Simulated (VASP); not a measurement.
Crystal: CuF.

```
Cu F
1.0
     3.60865    0.00000    0.00000
    -1.80433    3.12519    0.00000
     0.00000    0.00000    5.08252
Cu F
2 2
Direct
  0.33333 0.66667 0.25000
  0.66667 0.33333 0.75000
  0.66667 0.33333 0.25000
  0.33333 0.66667 0.75000
```

The cell was built by a generator and needn't be a form met in nature.

The cell isn't the ideal one: biaxial_xy strain +2.9%.

Base run:

* Program: VASP 6.6.1
* Functional: PBE
* Potentials or basis: VASP PAW PBE potentials, release 64 (Cu, F)
* Cutoff: 520 eV
* k mesh: 12 × 12 × 6
* Occupations: fermi-dirac, width 0.02 eV
* Spin: no spin polarisation

Its results: band gap on the k mesh none (metal or under the smearing width); pressure -0.9 GPa.

Task: The run is repeated on the same cell with these changes: functional from PBE to r2SCAN; further incar settings from ALGO = Fast; EDIFF = 1e-06; NBANDS = 26 to ALGO = Normal; EDIFF = 1e-07; NBANDS = 26. What comes out?

Result: Band gap on the k mesh none (metal or under the smearing width); pressure -4.3 GPa.

Caveats: the run has no spin polarisation; semilocal functionals often make such compounds metallic where correlation or magnetic order opens a gap, which also shifts bond lengths; the PAW data sets were made with another functional, which shifts forces and pressure a little (some runs).

Wall time of the runs with 4 atoms in the input: PBE single point, 53 s; r2SCAN single point, 3.4 min. They ran on one MPI rank of Intel Xeon 6975P-C (Granite Rapids). Launch command: `mpirun -np 1 vasp_std > vasp.out`. Each time covers all that its run computed. The hosts were shared with other jobs, which can slow a run.
